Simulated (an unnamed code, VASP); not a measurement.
# BiAs in two plane-wave programs

One calculation is typed for both programs; each brings its own data sets. How far apart do they land? The cell is generated by rule, not measured, and may not be a known phase. The cell is taken from a series of runs on this material, whose earlier steps may have relaxed, scaled, displaced or heated it; both programs get it as it stands.

Program: the unnamed code. Level of theory: plane waves, with VASP 6.6.1 beside it; RPBE. Results are calculated unless marked as measured.

The structure was built from a prototype and need not be the compound's stable phase.

## Step 1: Set-up

Symmetry: Imm2, No. 44, orthorhombic system. The conventional cell has a = 4.215 Å, b = 6.074 Å, c = 4.710 Å, α = 90.00°, β = 90.00°, γ = 90.00°. Bi has 4 As at 2.82 to 3.07 Å nearest. Nearest to As lie 4 Bi at 2.82 to 3.07 Å. Farther neighbours are not listed.

Structure file:

```xyz
2
Lattice="-2.1076 3.0372 2.3552 2.1076 -3.0372 2.3552 2.1076 3.0372 -2.3552" Properties=species:S:1:pos:R:3 pbc="T T T"
Bi    2.1076    0.0000    2.1946
As    0.0000    0.0000    0.3152
```

## Step 2: VASP: zone-centre phonons, RPBE

Second derivatives magnify differences that forces hide, and they need a tight electronic threshold.

Lines of VASP's logs that name or quote its potential files are left out.

Contents of INCAR:

```
SYSTEM = BiAs
PREC = Accurate
ENCUT = 500
EDIFF = 1E-08
NELM = 120
ISMEAR = 1
SIGMA = 0.15
LREAL = .FALSE.
ALGO = Normal
GGA = RP
NBANDS = 16
LORBIT = 11
LWAVE = .FALSE.
LCHARG = .FALSE.
ISIF = 2
IBRION = 8
LASPH = .TRUE.
GGA_COMPAT = .FALSE.
KPAR = 2
```

Contents of POSCAR:

```
BiAs
1.0
   -2.1076122280      3.0371601588      2.3552238190
    2.1076122280     -3.0371601588      2.3552238190
    2.1076122280      3.0371601588     -2.3552238190
Bi As
1 1
Direct
    0.4659082538      0.9659082538      0.5000000000
    0.0669062325      0.0669062325      0.0000000000
```

Contents of KPOINTS:

```
Automatic mesh
0
Gamma
12 12 12
0 0 0
```

The projector-augmented-wave data sets are Bi_d and As (PBE family, release 64).

On the command line:

```bash
mpirun -np 2 vasp_std
```

Numbers of over 12 decimals in the logs are rounded to 6 here.

The log of the run:

```text
[banner, memory and clock lines left out]
running    2 mpi-ranks, on    1 nodes
 distrk:  each k-point on    1 cores,    2 groups
 distr:  one band on    1 cores,    1 groups

 POSCAR found type information on POSCAR BiAs
 POSCAR found :  2 types and       2 ions
|                                                                             |
|               ----> ADVICE to this user running VASP <----                  |
|                                                                             |
|     You enforced a specific xc type in the INCAR file but a different       |
|     [... a line on the potential file left out ...]
|     I HOPE YOU KNOW WHAT YOU ARE DOING!                                     |
|                                                                             |

 LDA part: xc-table for (Slater+PW92), standard interpolation
 POSCAR, INCAR and KPOINTS ok, starting setup
 FFT: planning ... GRIDC
 FFT: planning ... GRID_SOFT
 FFT: planning ... GRID
 WAVECAR not read
 entering main loop
       N       E                     dE             d eps       ncg     rms          rms(c)
DAV:   1     0.142557536677E+03    0.14256E+03   -0.10117E+04  8960   0.127E+03
DAV:   2     0.175617670175E+01   -0.14080E+03   -0.13826E+03  9720   0.329E+02
DAV:   3    -0.780004523193E+01   -0.95562E+01   -0.95046E+01 11448   0.878E+01
DAV:   4    -0.802161816653E+01   -0.22157E+00   -0.22152E+00 11488   0.153E+01
DAV:   5    -0.802943509041E+01   -0.78169E-02   -0.78168E-02 12480   0.258E+00    0.234E+00
DAV:   6    -0.786990406802E+01    0.15953E+00   -0.64595E-01 13352   0.418E+00    0.124E+00
DAV:   7    -0.787647579343E+01   -0.65717E-02   -0.62460E-02 10400   0.129E+00    0.637E-01
DAV:   8    -0.787925355425E+01   -0.27778E-02   -0.85737E-03 11408   0.811E-01    0.873E-02
DAV:   9    -0.787925193192E+01    0.16223E-05   -0.19362E-03 12272   0.312E-01    0.623E-02
DAV:  10    -0.787930003448E+01   -0.48103E-04   -0.21706E-04 11352   0.897E-02    0.322E-02
DAV:  11    -0.787932935019E+01   -0.29316E-04   -0.89836E-05 11176   0.551E-02    0.887E-03
DAV:  12    -0.787933161029E+01   -0.22601E-05   -0.10094E-05 11880   0.198E-02    0.349E-03
DAV:  13    -0.787933186495E+01   -0.25466E-06   -0.10471E-06 11344   0.601E-03    0.157E-03
DAV:  14    -0.787933208144E+01   -0.21650E-06   -0.11967E-07 12400   0.328E-03    0.994E-04
DAV:  15    -0.787933233241E+01   -0.25097E-06   -0.60512E-08 11176   0.196E-03    0.349E-04
DAV:  16    -0.787933233648E+01   -0.40750E-08   -0.41774E-09  6592   0.380E-04
   1 F= -.78793323E+01 E0= -.78795336E+01  d E =0.603830E-03
 Linear response reoptimize wavefunctions to high precision
DAV:   1    -0.787933234121E+01   -0.47289E-08   -0.73454E-10  8960   0.269E-04
DAV:   2    -0.787933234123E+01   -0.20464E-10   -0.92852E-11  5232   0.771E-05
 Linear response DOF=           6
 Linear response progress:
  Degree of freedom:   1/  6
       N       E                     dE             d eps       ncg     rms          rms(c)
RMM:   1    -0.326049703020E+00   -0.32605E+00    0.13347E-01 19184   0.921E+00
RMM:   2    -0.333850299723E+00   -0.78006E-02   -0.16573E-02 26168   0.113E+00    0.438E-02
RMM:   3    -0.333799611426E+00    0.50688E-04   -0.15230E-03 29081   0.327E-01    0.272E-02
RMM:   4    -0.333377449121E+00    0.42216E-03   -0.10318E-04 29126   0.965E-02    0.454E-03
RMM:   5    -0.333369517950E+00    0.79312E-05   -0.17839E-05 30993   0.345E-02    0.242E-03
RMM:   6    -0.333393145142E+00   -0.23627E-04   -0.60408E-06 28768   0.137E-02    0.782E-04
RMM:   7    -0.333398686989E+00   -0.55418E-05   -0.26571E-06 30383   0.572E-03    0.343E-04
RMM:   8    -0.333395096068E+00    0.35909E-05   -0.57269E-07 29107   0.207E-03    0.851E-05
RMM:   9    -0.333393343389E+00    0.17527E-05   -0.42245E-07 31049   0.864E-04    0.384E-05
RMM:  10    -0.333392641837E+00    0.70155E-06   -0.10615E-07 31044   0.398E-04    0.118E-05
RMM:  11    -0.333392614428E+00    0.27409E-07    0.12025E-08 32909   0.201E-04    0.749E-06
RMM:  12    -0.333392366867E+00    0.24756E-06    0.10749E-07 30198   0.103E-04    0.267E-06
RMM:  13    -0.333392344490E+00    0.22377E-07    0.97074E-08 32801   0.509E-05    0.245E-06
RMM:  14    -0.333392246813E+00    0.97678E-07    0.59501E-08 30310   0.269E-05    0.316E-07
RMM:  15    -0.333392252743E+00   -0.59304E-08    0.24967E-08 30811   0.135E-05    0.711E-07
 first order change of Fermi-energy  -0.80776E-03
 force on displaced ion       1 direction 1 :  -3.088   0.000  -0.002
 Linear response progress:
  Degree of freedom:   2/  6
       N       E                     dE             d eps       ncg     rms          rms(c)
RMM:   1    -0.327206984000E+00   -0.32721E+00    0.21420E-01 19169   0.972E+00
RMM:   2    -0.334606521114E+00   -0.73995E-02   -0.16013E-02 25864   0.108E+00    0.449E-02
RMM:   3    -0.334403552881E+00    0.20297E-03   -0.14047E-03 29137   0.314E-01    0.279E-02
RMM:   4    -0.333823822587E+00    0.57973E-03   -0.94804E-05 28544   0.911E-02    0.471E-03
RMM:   5    -0.333856001954E+00   -0.32179E-04   -0.37240E-06 31757   0.303E-02    0.293E-03
RMM:   6    -0.333875342428E+00   -0.19340E-04    0.11381E-06 28288   0.117E-02    0.627E-04
RMM:   7    -0.333880068620E+00   -0.47262E-05    0.82054E-07 30722   0.481E-03    0.314E-04
RMM:   8    -0.333879805932E+00    0.26269E-06   -0.33529E-07 28473   0.178E-03    0.617E-05
RMM:   9    -0.333879841301E+00   -0.35369E-07    0.82156E-08 31707   0.727E-04    0.401E-05
RMM:  10    -0.333879368124E+00    0.47318E-06   -0.20683E-08 29879   0.295E-04    0.115E-05
RMM:  11    -0.333879026954E+00    0.34117E-06    0.19017E-08 31126   0.141E-04    0.387E-06
RMM:  12    -0.333878995529E+00    0.31425E-07    0.51241E-08 32377   0.643E-05    0.163E-06
RMM:  13    -0.333878965388E+00    0.30141E-07    0.29299E-08 31491   0.313E-05    0.877E-07
RMM:  14    -0.333878942754E+00    0.22634E-07    0.24375E-08 29136   0.157E-05    0.214E-07
RMM:  15    -0.333878943686E+00   -0.93185E-09    0.10593E-08 23624   0.791E-06    0.338E-07
 first order change of Fermi-energy  -0.15168E-03
 force on displaced ion       1 direction 2 :  -0.000  -1.263  -0.000
 Linear response progress:
  Degree of freedom:   3/  6
       N       E                     dE             d eps       ncg     rms          rms(c)
RMM:   1    -0.328171445549E+00   -0.32817E+00    0.19564E-01 11309   0.957E+00
RMM:   2    -0.335754888320E+00   -0.75834E-02   -0.15859E-02 15287   0.107E+00    0.521E-02
RMM:   3    -0.335472475384E+00    0.28241E-03   -0.14569E-03 17127   0.323E-01    0.318E-02
RMM:   4    -0.334905343317E+00    0.56713E-03   -0.14035E-04 16179   0.113E-01    0.706E-03
RMM:   5    -0.334938938472E+00   -0.33595E-04   -0.21425E-05 18673   0.457E-02    0.442E-03
RMM:   6    -0.334944881232E+00   -0.59428E-05   -0.34039E-06 16118   0.160E-02    0.123E-03
RMM:   7    -0.334954927133E+00   -0.10046E-04   -0.78952E-07 18291   0.707E-03    0.638E-04
RMM:   8    -0.334955474459E+00   -0.54733E-06   -0.13223E-07 17178   0.260E-03    0.230E-04
RMM:   9    -0.334958011778E+00   -0.25373E-05   -0.41926E-08 16695   0.105E-03    0.536E-05
RMM:  10    -0.334958144115E+00   -0.13234E-06   -0.18820E-08 19217   0.417E-04    0.233E-05
RMM:  11    -0.334958333556E+00   -0.18944E-06    0.39553E-09 17045   0.165E-04    0.470E-06
RMM:  12    -0.334958336590E+00   -0.30345E-08    0.21620E-08 19264   0.771E-05    0.249E-06
 first order change of Fermi-energy  -0.28571E+00
 force on displaced ion       1 direction 3 :  -0.000  -0.000  -5.263
 Linear response progress:
  Degree of freedom:   4/  6
       N       E                     dE             d eps       ncg     rms          rms(c)
RMM:   1    -0.442601669416E-01   -0.44260E-01    0.52173E-02 32074   0.104E+00
RMM:   2    -0.431997774367E-01    0.10604E-02   -0.14491E-03 25500   0.258E-01    0.560E-02
RMM:   3    -0.434344257051E-01   -0.23465E-03   -0.27753E-04 29382   0.865E-02    0.317E-02
RMM:   4    -0.437167329819E-01   -0.28231E-03   -0.48156E-05 29225   0.525E-02    0.486E-03
RMM:   5    -0.437365699173E-01   -0.19837E-04   -0.53588E-06 30361   0.148E-02    0.272E-03
RMM:   6    -0.437308820034E-01    0.56879E-05   -0.77785E-07 28632   0.521E-03    0.641E-04
RMM:   7    -0.437341380614E-01   -0.32561E-05   -0.87940E-08 29273   0.184E-03    0.195E-04
RMM:   8    -0.437344445178E-01   -0.30646E-06   -0.15909E-08 30125   0.713E-04    0.489E-05
RMM:   9    -0.437344541694E-01   -0.96516E-08    0.10140E-07 31375   0.221E-04    0.777E-06
RMM:  10    -0.437344137262E-01    0.40443E-07   -0.61014E-08 32066   0.755E-05    0.397E-06
RMM:  11    -0.437344145454E-01   -0.81915E-09   -0.30753E-08 30898   0.298E-05    0.164E-06
 first order change of Fermi-energy   0.13674E-02
 force on displaced ion       2 direction 1 :  -3.088  -0.000   0.004
 Linear response progress:
  Degree of freedom:   5/  6
       N       E                     dE             d eps       ncg     rms          rms(c)
RMM:   1    -0.447224586794E-01   -0.44722E-01    0.54922E-02 32621   0.909E-01
RMM:   2    -0.439222115816E-01    0.80025E-03   -0.16043E-03 25439   0.218E-01    0.578E-02
RMM:   3    -0.440480693960E-01   -0.12586E-03   -0.21237E-04 29702   0.825E-02    0.335E-02
RMM:   4    -0.442781013455E-01   -0.23003E-03   -0.43584E-05 28898   0.501E-02    0.495E-03
RMM:   5    -0.443306948140E-01   -0.52593E-04   -0.60600E-06 30079   0.177E-02    0.227E-03
RMM:   6    -0.443214522038E-01    0.92426E-05   -0.58025E-07 30177   0.447E-03    0.793E-04
RMM:   7    -0.443197961702E-01    0.16560E-05   -0.86150E-08 28485   0.183E-03    0.672E-05
RMM:   8    -0.443197558021E-01    0.40368E-07   -0.84961E-09 31944   0.616E-04    0.277E-05
RMM:   9    -0.443197012938E-01    0.54508E-07   -0.36345E-08 30422   0.212E-04    0.113E-05
RMM:  10    -0.443196665960E-01    0.34698E-07    0.26917E-08 30854   0.828E-05    0.618E-06
RMM:  11    -0.443197113494E-01   -0.44753E-07    0.35642E-08 30781   0.252E-05    0.920E-07
RMM:  12    -0.443197145537E-01   -0.32043E-08   -0.61341E-10 30198   0.924E-06    0.578E-07
 first order change of Fermi-energy   0.27387E-03
 force on displaced ion       2 direction 2 :  -0.000  -1.278   0.000
 Linear response progress:
  Degree of freedom:   6/  6
       N       E                     dE             d eps       ncg     rms          rms(c)
RMM:   1    -0.448556022601E-01   -0.44856E-01    0.55400E-02 18591   0.104E+00
RMM:   2    -0.438645972704E-01    0.99100E-03   -0.15205E-03 14909   0.231E-01    0.509E-02
RMM:   3    -0.439386170638E-01   -0.74020E-04   -0.23590E-04 17375   0.858E-02    0.290E-02
RMM:   4    -0.440618563005E-01   -0.12324E-03   -0.48299E-05 17236   0.503E-02    0.648E-03
RMM:   5    -0.440909386749E-01   -0.29082E-04   -0.54450E-06 17925   0.164E-02    0.327E-03
RMM:   6    -0.440948785279E-01   -0.39399E-05   -0.78554E-07 15913   0.607E-03    0.729E-04
RMM:   7    -0.440952502987E-01   -0.37177E-06   -0.71816E-08 17269   0.208E-03    0.277E-04
RMM:   8    -0.440948262787E-01    0.42402E-06   -0.18446E-08 15795   0.886E-04    0.742E-05
RMM:   9    -0.440950355963E-01   -0.20932E-06   -0.42481E-08 18525   0.339E-04    0.440E-05
RMM:  10    -0.440950301387E-01    0.54576E-08   -0.18105E-08 16155   0.142E-04    0.888E-06
 first order change of Fermi-energy   0.28572E+00
 force on displaced ion       2 direction 3 :  -0.000  -0.000  -5.279
 Linear response finished
```

OUTCAR, selected parts (step 2):

```text
ion  position               nearest neighbor table
   1  0.466  0.966  0.500-   2 2.82   2 2.82   2 3.07   2 3.07
   2  0.067  0.067  0.000-   1 2.82   1 2.82   1 3.07   1 3.07

  LATTYP: Found a body centered orthorhombic cell.
 ALAT       =     4.2152244560
 B/A-ratio  =     1.1174844156
 C/A-ratio  =     1.4410431475

 Subroutine GETGRP returns: Found  4 space group operations
 (whereof  4 operations were pure point group operations)

The static configuration has the point symmetry C_2v.

 Found    280 irreducible k-points:

   k-points           NKPTS =    280   k-points in BZ     NKDIM =    280   number of bands    NBANDS=     16

   dimension x,y,z NGX =    32 NGY =   32 NGZ =   32
   dimension x,y,z NGXF=    64 NGYF=   64 NGZF=   64

   ENCUT  =  500.0 eV  36.75 Ry    6.06 a.u.   7.99  7.99  7.99*2*pi/ulx,y,z

   NELECT =      20.0000    total number of electrons

 k-points in reciprocal lattice and weights: Automatic mesh
   0.00000000  0.00000000  0.00000000       0.001
   0.08333333 -0.00000000  0.00000000       0.002
   0.16666667  0.00000000  0.00000000       0.002
   0.25000000 -0.00000000  0.00000000       0.002
   0.33333333 -0.00000000  0.00000000       0.002
   0.41666667 -0.00000000  0.00000000       0.002
   0.50000000 -0.00000000  0.00000000       0.001
   0.00000000  0.08333333 -0.00000000       0.002
   0.08333333  0.08333333 -0.00000000       0.005
[...]
-0.41666667 -0.41666667  0.41666667       0.001
   0.50000000  0.50000000  0.50000000       0.001

 average (electrostatic) potential at core
       1-105.9084       2 -49.3880

  Total        0.0125899     -0.0033702      0.0072969      0.0000000      0.0000000      0.0000000
  in kB        0.3344885     -0.0895404      0.1938656      0.0000000      0.0000000      0.0000000
  external PRESSURE =       0.1462712 kB  Pullay stress =       0.0000000 kB

  energy-cutoff  :      500.00
  volume of cell :       60.30
      direct lattice vectors                 reciprocal lattice vectors
    -2.107612228  3.037160159  2.355223819     0.000000000  0.164627472  0.212294049
     2.107612228 -3.037160159  2.355223819     0.237235291  0.000000000  0.212294049
     2.107612228  3.037160159 -2.355223819     0.237235291  0.164627472  0.000000000

 POSITION                                       TOTAL-FORCE (eV/Angst)
 -----------------------------------------------------------------------------------
      2.10761      0.00000      2.19464         0.000000      0.000000      0.012052
      0.00000      0.00000      0.31516        -0.000000     -0.000000     -0.012052
 -----------------------------------------------------------------------------------
    total drift:                               -0.000001     -0.000000     -0.000436

 Eigenvectors and eigenvalues of the dynamical matrix
 ----------------------------------------------------

   1 f  =    4.834892 THz    30.378523 2PiTHz  161.274639 cm-1    19.995498 meV
             X         Y         Z           dx          dy          dz
      2.107612  0.000000  2.194636    -0.000000    0.000000   -0.513134
      0.000000  0.000000  0.315158     0.000000   -0.000000    0.858308

   2 f  =    3.699120 THz    23.242256 2PiTHz  123.389360 cm-1    15.298324 meV
             X         Y         Z           dx          dy          dz
      2.107612  0.000000  2.194636    -0.513748    0.000000    0.000000
      0.000000  0.000000  0.315158     0.857941   -0.000000    0.000000

   3 f  =    2.376206 THz    14.930146 2PiTHz   79.261717 cm-1     9.827196 meV
             X         Y         Z           dx          dy          dz
      2.107612  0.000000  2.194636     0.000000    0.511443   -0.000000
      0.000000  0.000000  0.315158    -0.000000   -0.859317   -0.000000

   4 f/i=    0.000153 THz     0.000959 2PiTHz    0.005093 cm-1     0.000631 meV
             X         Y         Z           dx          dy          dz
      2.107612  0.000000  2.194636     0.857941   -0.000000   -0.000000
      0.000000  0.000000  0.315158     0.513748   -0.000000   -0.000000

   5 f/i=    0.003261 THz     0.020488 2PiTHz    0.108769 cm-1     0.013486 meV
             X         Y         Z           dx          dy          dz
      2.107612  0.000000  2.194636    -0.000000   -0.000000   -0.858308
      0.000000  0.000000  0.315158    -0.000000   -0.000000   -0.513134

   6 f/i=    0.006281 THz     0.039463 2PiTHz    0.209502 cm-1     0.025975 meV
             X         Y         Z           dx          dy          dz
      2.107612  0.000000  2.194636    -0.000000   -0.859317    0.000000
      0.000000  0.000000  0.315158    -0.000000   -0.511443    0.000000

 ELASTIC MODULI CONTR FROM IONIC RELAXATION (kBar)
 Direction    XX          YY          ZZ          XY          YZ          ZX
 --------------------------------------------------------------------------------
 XX        -159.4183     -1.0357   -266.8519      0.0000      0.0000     -0.0000
 YY          -1.0357     -0.0067     -1.7336      0.0000      0.0000      0.0000
 ZZ        -266.8519     -1.7336   -446.6861      0.0000      0.0000     -0.0000
 XY           0.0000      0.0000      0.0000      0.0000      0.0000      0.0000
 YZ           0.0000      0.0000      0.0000      0.0000   -218.8127     -0.0000
 ZX          -0.0000      0.0000     -0.0000      0.0000     -0.0000   -439.5827
 --------------------------------------------------------------------------------
```

[end of part 1 of 2]

[Lines on the potential files, build, host, timing and source positions are cut from VASP's logs without a mark.]

[Logs are printed without paths, hosts, clocks, repeated set-up lines and the standing remarks that a program may print on its own settings, such as how far it seeks lower states.]

[Hosts, paths, dates, database ids (printed as entryN), source tags and the programs' standing remarks are cut or masked in the printed files.]

[VASP runs that did not converge can be left out without a line of their own.]
